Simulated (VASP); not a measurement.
All values below come from RPBE GGA, VASP's PBE PAW potentials (set 64) (plane waves; VASP 6.6.1).

A VASP calculation is set up with these files.

INCAR:
```
# general
SYSTEM  = Mg2Ge
PREC    = Accurate
ENCUT   = 520
LREAL   = .FALSE.
LASPH   = .TRUE.

# electronic loop
EDIFF   = 1E-7
NELM    = 100
ALGO    = Normal
LMAXMIX = 4

# smearing
ISMEAR  = -5

# functional
GGA     = RP

# ions
ISIF    = 2

# output
LWAVE   = .FALSE.
LCHARG  = .TRUE.
LORBIT  = 11
NEDOS   = 601

# other
LEFG    = .TRUE.
```

### POSCAR
```
Mg2Ge
1
    0.0000000000     3.2354403186     3.2354403186
    3.2354403186     0.0000000000     3.2354403186
    3.2354403186     3.2354403186     0.0000000000
Mg Ge
2 1
Direct
  0.2500000000   0.2500000000   0.2500000000
  0.7500000000   0.7500000000   0.7500000000
  0.0000000000   0.0000000000   1.0000000000
```

**KPOINTS**
```
Automatic
0
gamma
 7 7 7
0 0 0
```

POTCAR, in this order: Mg Ge_d (PBE.64 set). Program: vasp_std.

**Question.** What will the output report for the number of irreducible k-points (NKPTS), largest plane-wave count, number of space-group operations, FFT grid (NGX, NGY, NGZ)?

**Answer.** 
```json
{
  "number of irreducible k-points (NKPTS)": "20",
  "largest_plane_wave_count": "1841",
  "number_of_space_group_operations": "48",
  "FFT grid (NGX, NGY, NGZ)": "36 × 36 × 36"
}
```

The compound is Mg2Ge in the antifluorite structure. It was relaxed first.
